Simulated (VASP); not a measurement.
Method: PBE GGA, VASP's PBE PAW potentials (set 64) (plane waves; VASP).

VASP ran on this input.

**POSCAR**
```
ZnCu2GeS4
1
   -2.5838840000     2.5838840000     5.1758630000
    2.5838840000    -2.5838840000     5.1758630000
    2.5838840000     2.5838840000    -5.1758630000
Cu Zn Ge S
2 1 1 4
Direct
  0.0000000000   0.0000000000   0.0000000000
  0.7500000000   0.2500000000   0.5000000000
  0.2500000000   0.7500000000   0.5000000000
  0.5000000000   0.5000000000   0.0000000000
  0.6290000000   0.6280000000   0.5130000000
  0.1150000000   0.1160000000   0.4870000000
  0.3720000000   0.8850000000   0.0010000000
  0.8840000000   0.3710000000   0.9990000000
```

### INCAR
```
ALGO = Normal
EDIFF = 1E-6
ENCUT = 300
GGA = PE
ISIF = 2
ISMEAR = -1
LASPH = T
LCHARG = F
LMAXMIX = 4
LREAL = F
LWAVE = F
NELM = 100
PREC = Accurate
SIGMA = 0.05
SYSTEM = ZnCu2GeS4
```

KPOINTS:
```
Regular mesh
0
Gamma
  5 5 5
```

POTCAR, in this order: Cu Zn Ge_d S (PBE.64 set). Program: vasp_std.

Problem. What will the output report for the number of irreducible k-points (NKPTS), largest plane-wave count, number of space-group operations, FFT grid (NGX, NGY, NGZ)?

Solution. 
```
Property                                      Result
--------------------------------------  ------------
number of irreducible k-points (NKPTS)            21
largest plane-wave count                        1648
number of space-group operations                   4
FFT grid (NGX, NGY, NGZ)                36 × 36 × 36
```

The structure was generated: ZnCu2GeS4 was put into an ordered model structure, which need not be its known phase. The cell was not relaxed at this level.
